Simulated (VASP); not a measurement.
Given:

```yaml
crystal:
  lattice:
    - [4.68573, 0.00000, 0.00000]
    - [0.00000, 4.68573, 0.00000]
    - [0.00000, 0.00000, 4.68573]
  atoms:
    - { symbol: Ag, position: [0.75000, 0.25000, 0.75000] }
    - { symbol: Ag, position: [0.25000, 0.75000, 0.75000] }
    - { symbol: Ag, position: [0.75000, 0.75000, 0.25000] }
    - { symbol: Ag, position: [0.25000, 0.25000, 0.25000] }
    - { symbol: O, position: [0.00000, 0.00000, 0.00000] }
    - { symbol: O, position: [0.50000, 0.50000, 0.50000] }
```

Computed with LDA (Ceperley-Alder, Perdew-Zunger), VASP's LDA PAW potentials (set 64) (plane waves; VASP). Run with 520 eV cut-off, 5×5×5 Γ-centred mesh, Gaussian smearing of 0.050 eV, potentials Ag O.

Problem. Give the stress tensor in GPa (positive for a compressed cell).

Solution. 
```
-2.87   0.00   0.00
 0.00  -2.87   0.00
 0.00   0.00  -2.87
```
The pressure is its mean diagonal, -2.87 GPa.

The compound is Ag2O in the cuprite structure. This cell is one point of a volume scan, at 1.03 of the reference volume.
